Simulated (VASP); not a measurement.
These are HSE06 screened hybrid, VASP's PBE PAW potentials (set 64) (plane waves; VASP 6.6.1) values and carry that method's errors.

Input for VASP

KPOINTS:
```
Automatic mesh
0
Gamma
1 1 1
0 0 0
```

### INCAR
```
! general
SYSTEM  =Zn36O37
PREC    =Normal
ENCUT   =400
LREAL   =Auto
LASPH   =T
ISYM    =0
NELECT  =655.0

! electronic loop
EDIFF   =1E-5
NELM    =50
NELMIN  =4
ALGO    =Normal
LMAXMIX =4

! smearing
ISMEAR  =0
SIGMA   =0.05

! functional
GGA     =PE
LHFCALC =T
AEXX    =0.25
HFSCREEN=0.2
PRECFOCK=Fast

! spin
ISPIN   =2
MAGMOM  =73*0.0137
NUPDOWN =1

! ions
ISIF    =0

! output
LWAVE   =F
LCHARG  =F
LORBIT  =10
```

**POSCAR**
```
Zn36O37
1
    4.9323206973    -8.5430314063     0.0000000000
    4.9323206973     8.5430314063     0.0000000000
    0.0000000000     0.0000000000    10.5847754337
Zn O
36 37
Direct
  0.2209758616   0.1103893337   0.2461139088
  0.1118038052   0.2217374699   0.9935092174
  0.2273680496   0.1154358374   0.7462997044
  0.1154303400   0.2275942660   0.5027222938
  0.2210173444   0.4452909850   0.2401335214
  0.1135881490   0.5543939070   0.9933788322
  0.2325966038   0.4354990382   0.7390601147
  0.1100256503   0.5562621292   0.4984014573
  0.2197308884   0.7759841617   0.2509706962
  0.1126276362   0.8885616627   0.9973559101
  0.2240959474   0.7748234885   0.7479069434
  0.1098899590   0.8887662772   0.5002586535
  0.5532491540   0.1133679218   0.2563653718
  0.4453715252   0.2225665351   0.9982566939
  0.5605396895   0.1074498658   0.7583372993
  0.4343587067   0.2297046182   0.5091843189
  0.5556132535   0.4452924848   0.2477687485
  0.4456567831   0.5556755734   0.9947127255
  0.5551962304   0.4426938477   0.7477363915
  0.4363289454   0.5486228374   0.5044860853
  0.5528767513   0.7742727752   0.2541437390
  0.4433761777   0.8887557410   0.0073969582
  0.5646173946   0.7926614905   0.7592653817
  0.4439297816   0.8908181485   0.5012437278
  0.8923632035   0.1136792996   0.2532344120
  0.7789274120   0.2245886941   0.0074488094
  0.8729256716   0.1023744765   0.7593098301
  0.7750822468   0.2225109303   0.5011401595
  0.8908370218   0.4471254567   0.2512312910
  0.7794887080   0.5556265792   0.9984217459
  0.8938722580   0.4444996187   0.7483092546
  0.7766116038   0.5558026877   0.5008915410
  0.8898577203   0.7769399418   0.2518383268
  0.7796614356   0.8875872535   0.0080047626
  0.8914711119   0.7781707828   0.7495063178
  0.7764969231   0.8888457873   0.5011724489
  0.2144047906   0.1018960354   0.4317657783
  0.1097093511   0.2211387007   0.1834407365
  0.2238055089   0.1102922645   0.9385238125
  0.0852565661   0.1985698170   0.7039396485
  0.2135575385   0.4521226718   0.4227883122
  0.1090167450   0.5576425717   0.1819163467
  0.2244699661   0.4433592813   0.9327341050
  0.1168087532   0.5516671073   0.6883937294
  0.2219615024   0.7792370162   0.4399513611
  0.1097111815   0.8866827892   0.1864006801
  0.2251038742   0.7783677753   0.9378147880
  0.1139682847   0.8875802906   0.6899593562
  0.5514069231   0.1145709117   0.4450338366
  0.4443791331   0.2225251713   0.1878736900
  0.5581088201   0.1096399162   0.9474405697
  0.4549904408   0.2157172346   0.7025684719
  0.5624691394   0.4505446121   0.4337717608
  0.4454794021   0.5568426309   0.1844438633
  0.5579228814   0.4445199075   0.9395457070
  0.4690694007   0.5808994967   0.7026261452
  0.5517454993   0.7735642111   0.4437375761
  0.4443005549   0.8895705414   0.1960392459
  0.5586793276   0.7827415223   0.9475195001
  0.4466301460   0.8899164542   0.6909184906
  0.8916826536   0.1138460305   0.4431077443
  0.7771741122   0.2225678009   0.1960360202
  0.8844692207   0.1087487664   0.9473475325
  0.7781910130   0.2220426086   0.6908157072
  0.8868490925   0.4444712203   0.4401634828
  0.7792271089   0.5565936588   0.1875070773
  0.8893720559   0.4429234950   0.9382089195
  0.7822144241   0.5555415209   0.6903551753
  0.8875362681   0.7779417291   0.4407343585
  0.7774779226   0.8890004887   0.1965419630
  0.8892659888   0.7786607433   0.9395656649
  0.7796999130   0.8882121661   0.6905267177
  0.3172535514   0.3430199363   0.5938645310
```

POTCAR, in this order: Zn O (PBE.64 set). Program: vasp_gam. Read from the step before: WAVECAR.

The run wrote:

File OSZICAR:
```
       N       E                     dE             d eps       ncg     rms          rms(c)
DAV:   1    -0.411804631342E+03   -0.41180E+03   -0.23789E+01  1935   0.427E+01    0.105E+01
DAV:   2    -0.411674920043E+03    0.12971E+00   -0.11841E+01  1917   0.145E+01    0.358E+00
DAV:   3    -0.411717347403E+03   -0.42427E-01   -0.11342E+00  2034   0.443E+00    0.204E+00
DAV:   4    -0.411722680511E+03   -0.53331E-02   -0.16517E-01  1773   0.110E+00    0.118E+00
DAV:   5    -0.411717595843E+03    0.50847E-02   -0.14109E-02  2043   0.470E-01    0.688E-01
DAV:   6    -0.411715642359E+03    0.19535E-02   -0.30389E-03  1908   0.263E-01    0.413E-01
DAV:   7    -0.411715056431E+03    0.58593E-03   -0.20561E-03  1827   0.130E-01    0.247E-01
DAV:   8    -0.411714937108E+03    0.11932E-03   -0.59766E-04  1800   0.743E-02    0.149E-01
DAV:   9    -0.411714879368E+03    0.57740E-04   -0.23362E-04  1908   0.525E-02    0.897E-02
DAV:  10    -0.411714865977E+03    0.13391E-04   -0.13018E-04  1800   0.371E-02    0.562E-02
DAV:  11    -0.411714859175E+03    0.68022E-05   -0.46171E-05  1260   0.237E-02
   1 F= -.41171486E+03 E0= -.41171486E+03  d E =-.391573E-13  mag=     1.0000
```

OUTCAR:
```
------------------------ aborting loop because EDIFF is reached ----------------------------------------
  volume of cell :      892.02
      direct lattice vectors                 reciprocal lattice vectors
     4.932320697 -8.543031406  0.000000000     0.101372159 -0.058527234  0.000000000
     4.932320697  8.543031406  0.000000000     0.101372159  0.058527234  0.000000000
     0.000000000  0.000000000 10.584775434     0.000000000  0.000000000  0.094475316
  FREE ENERGIE OF THE ION-ELECTRON SYSTEM (eV)
  ---------------------------------------------------
  free  energy   TOTEN  =      -411.7148591750 eV

  energy  without entropy=     -411.7148591750  energy(sigma->0) =     -411.71485917

  exchange ACFDT corr.  =         0.00000000  see jH, gK, PRB 81, 115126

 total charge

# of ion       s       p       d       tot
------------------------------------------
    1        0.413   0.458   9.928  10.798
    2        0.410   0.453   9.927  10.789
    3        0.400   0.436   9.922  10.758
    4        0.398   0.428   9.909  10.735
    5        0.419   0.471   9.932  10.821
    6        0.411   0.456   9.927  10.794
    7        0.379   0.408   9.922  10.709
    8        0.421   0.472   9.931  10.824
    9        0.411   0.452   9.925  10.788
   10        0.411   0.455   9.927  10.793
   11        0.409   0.451   9.925  10.786
   12        0.418   0.469   9.931  10.818
   13        0.408   0.447   9.923  10.779
   14        0.411   0.456   9.928  10.794
   15        0.428   0.492   9.939  10.859
   16        0.378   0.402   9.921  10.701
   17        0.412   0.456   9.927  10.794
   18        0.410   0.453   9.927  10.790
   19        0.403   0.440   9.923  10.765
   20        0.395   0.426   9.908  10.729
   21        0.408   0.447   9.924  10.778
   22        0.413   0.460   9.928  10.802
   23        0.435   0.505   9.941  10.881
   24        0.407   0.445   9.923  10.775
   25        0.408   0.447   9.924  10.779
   26        0.413   0.460   9.928  10.802
   27        0.436   0.506   9.940  10.882
   28        0.406   0.445   9.923  10.774
   29        0.411   0.452   9.925  10.788
   30        0.411   0.455   9.927  10.792
   31        0.409   0.451   9.925  10.786
   32        0.418   0.467   9.931  10.815
   33        0.411   0.454   9.926  10.792
   34        0.413   0.460   9.928  10.802
   35        0.408   0.450   9.926  10.784
   36        0.405   0.442   9.922  10.769
   37        1.575   3.499   0.000   5.074
   38        1.571   3.500   0.000   5.072
   39        1.572   3.502   0.000   5.074
   40        1.586   3.469   0.000   5.055
   41        1.578   3.499   0.000   5.077
   42        1.572   3.502   0.000   5.073
   43        1.572   3.495   0.000   5.066
   44        1.571   3.490   0.000   5.061
   45        1.572   3.504   0.000   5.075
   46        1.572   3.501   0.000   5.073
   47        1.571   3.501   0.000   5.072
   48        1.572   3.497   0.000   5.068
   49        1.572   3.488   0.000   5.060
   50        1.571   3.502   0.000   5.073
   51        1.572   3.508   0.000   5.080
   52        1.576   3.508   0.000   5.085
   53        1.575   3.497   0.000   5.071
   54        1.571   3.501   0.000   5.072
   55        1.572   3.504   0.000   5.075
   56        1.584   3.483   0.000   5.067
   57        1.572   3.492   0.000   5.063
   58        1.572   3.501   0.000   5.072
   59        1.572   3.507   0.000   5.079
   60        1.571   3.510   0.000   5.081
   61        1.572   3.492   0.000   5.064
   62        1.572   3.501   0.000   5.072
   63        1.572   3.506   0.000   5.079
   64        1.571   3.510   0.000   5.081
   65        1.572   3.504   0.000   5.075
   66        1.572   3.501   0.000   5.073
   67        1.571   3.501   0.000   5.072
   68        1.571   3.498   0.000   5.070
   69        1.572   3.504   0.000   5.076
   70        1.572   3.501   0.000   5.073
   71        1.571   3.501   0.000   5.072
   72        1.573   3.510   0.000   5.083
   73        1.623   3.391   0.000   5.013
--------------------------------------------------
tot         73.003 145.705 357.342 576.051

 magnetization (x)

# of ion       s       p       d       tot
------------------------------------------
    1       -0.000   0.000   0.000   0.000
    2       -0.000  -0.000   0.000  -0.000
    3       -0.002  -0.003   0.001  -0.004
    4       -0.008  -0.003   0.033   0.022
    5       -0.000  -0.000   0.000  -0.000
    6       -0.000  -0.000   0.000  -0.000
    7       -0.003  -0.004  -0.000  -0.007
    8       -0.000  -0.000   0.000   0.000
    9       -0.000  -0.000   0.000  -0.000
   10       -0.000   0.000   0.000  -0.000
   11       -0.000  -0.000   0.000  -0.000
   12       -0.000   0.000   0.000   0.000
...
```
(Selected blocks of OUTCAR.)

**OUTCAR**
```
 val. band max:        0.0037420200   @ k =   0.0000   0.0000   0.0000

 cond. band min:       2.0018973840   @ k =   0.0000   0.0000   0.0000


 Fermi energy:         0.0362606696

 spin component 1

 k-point     1 :       0.0000    0.0000    0.0000
  band No.  band energies     occupation
      1     -19.9678      1.00000
      2     -19.4705      1.00000
      3     -19.1867      1.00000
      4     -19.1502      1.00000
      5     -19.1116      1.00000
      6     -19.1044      1.00000
      7     -19.0917      1.00000
      8     -19.0482      1.00000
      9     -19.0256      1.00000
     10     -18.9720      1.00000
     11     -18.9061      1.00000
     12     -18.9052      1.00000
     13     -18.9014      1.00000
     14     -18.8934      1.00000
     15     -18.8904      1.00000
     16     -18.8780      1.00000
     17     -18.8431      1.00000
     18     -18.8265      1.00000
     19     -18.8205      1.00000
     20     -18.8000      1.00000
     21     -18.7987      1.00000
     22     -18.7711      1.00000
     23     -18.7475      1.00000
     24     -18.7385      1.00000
     25     -18.7301      1.00000
     26     -18.7232      1.00000
     27     -18.7036      1.00000
     28     -18.6818      1.00000
     29     -18.6761      1.00000
     30     -18.6523      1.00000
     31     -18.6331      1.00000
     32     -18.6054      1.00000
     33     -18.5567      1.00000
     34     -18.5185      1.00000
     35     -18.5050      1.00000
     36     -18.3786      1.00000
     37     -18.1749      1.00000
     38      -7.4628      1.00000
     39      -7.1233      1.00000
     40      -7.0789      1.00000
     41      -7.0030      1.00000
     42      -6.9926      1.00000
     43      -6.9888      1.00000
     44      -6.9813      1.00000
     45      -6.9771      1.00000
     46      -6.9733      1.00000
     47      -6.9600      1.00000
     48      -6.9488      1.00000
     49      -6.9328      1.00000
...
```

The cell is charged, with a uniform compensating background. The supercell is sampled at Γ alone, which is coarse: total energies, pressure and levels can be off, energies of defects by several tenths of an eV.

The cell is a supercell with a defect, built from ZnO (wurtzite): O_i, charge -1. The cell's shape comes from a PBE relaxation.
